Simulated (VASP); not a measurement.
Computed with LDA (Ceperley-Alder, Perdew-Zunger), VASP's LDA PAW potentials (set 64) (plane waves; VASP).

A VASP calculation is set up with these files.

**INCAR**
```
SYSTEM = LaScO3
PREC = Accurate
ENCUT = 320
EDIFF = 1E-03
NELM = 100
ALGO = Normal
LREAL = Auto
LASPH = .TRUE.
ISMEAR = -1
SIGMA = 0.2
LMAXMIX = 6
LWAVE = .FALSE.
LCHARG = .FALSE.
ISIF = 2
```

KPOINTS:
```
kpoints
0
G
 6 6 6
0 0 0
```

### POSCAR
```
LaScO3
5.8905830
  1.0000000000   0.0000000000   0.0000000000
  0.0000000000   1.3960916941   0.0000000000
  0.0000000000   0.0000000000   0.9795865706
La Sc O
4 4 12
direct
  0.9553800000   0.2500000000   0.0114600000
  0.0446200000   0.7500000000   0.9885400000
  0.5446200000   0.7500000000   0.5114600000
  0.4553800000   0.2500000000   0.4885400000
  0.5000000000   0.0000000000   0.0000000000
  0.0000000000   0.0000000000   0.5000000000
  0.0000000000   0.5000000000   0.5000000000
  0.5000000000   0.5000000000   0.0000000000
  0.5337700000   0.2500000000   0.8994800000
  0.4662300000   0.7500000000   0.1005200000
  0.9662300000   0.7500000000   0.3994800000
  0.0337700000   0.2500000000   0.6005200000
  0.2962800000   0.9464800000   0.7036200000
  0.7037200000   0.0535200000   0.2963800000
  0.2037200000   0.0535200000   0.2036200000
  0.7962800000   0.9464800000   0.7963800000
  0.7962800000   0.5535200000   0.7963800000
  0.2037200000   0.4464800000   0.2036200000
  0.7037200000   0.4464800000   0.2963800000
  0.2962800000   0.5535200000   0.7036200000
```

POTCAR, in this order: La Sc_sv O (LDA.64 set). Program: vasp_std.

At this cut-off the stress carries a Pulay error, which pulls relaxed volumes low. Gaps are read on the run's mesh, which can miss a band edge.

Problem. What does the run give for the energy per atom (σ→0), pressure, band gap (on the k-mesh)?

Solution. 
The energy per atom (σ→0) comes out as -9.562 eV/atom. The band gap (on the k-mesh) is 3.74 eV and the pressure is -36.11 GPa.

### OSZICAR
```
...
DAV:   7    -0.191588453614E+03   -0.20434E+00   -0.15681E+01 23696   0.240E+01    0.803E+00
DAV:   8    -0.191272147095E+03    0.31631E+00   -0.27196E+00 24504   0.788E+00    0.162E+00
DAV:   9    -0.191240577228E+03    0.31570E-01   -0.79071E-01 24288   0.444E+00    0.665E-01
DAV:  10    -0.191248562177E+03   -0.79849E-02   -0.16265E-01 24024   0.217E+00    0.496E-01
DAV:  11    -0.191249606993E+03   -0.10448E-02   -0.43820E-02 23752   0.111E+00    0.257E-01
DAV:  12    -0.191250520943E+03   -0.91395E-03   -0.14284E-02 21296   0.741E-01    0.140E-01
DAV:  13    -0.191250354580E+03    0.16636E-03   -0.28909E-03 11880   0.428E-01
   1 F= -.19125035E+03 E0= -.19124994E+03  d E =-.839097E-03
```

The structure comes from a computed database's LaScO3 entry; how it stands against other phases isn't given here. The cell was not relaxed at this level. The run is one of a series of settings (EDIFF = 1E-03, ENCUT = 320, GGA removed, ISMEAR = -1, SIGMA = 0.2, KPOINTS 6×6×6 Γ-centred mesh, POTCAR La Sc_sv O (LDA.64 set) against the base run), some of them coarse on purpose.
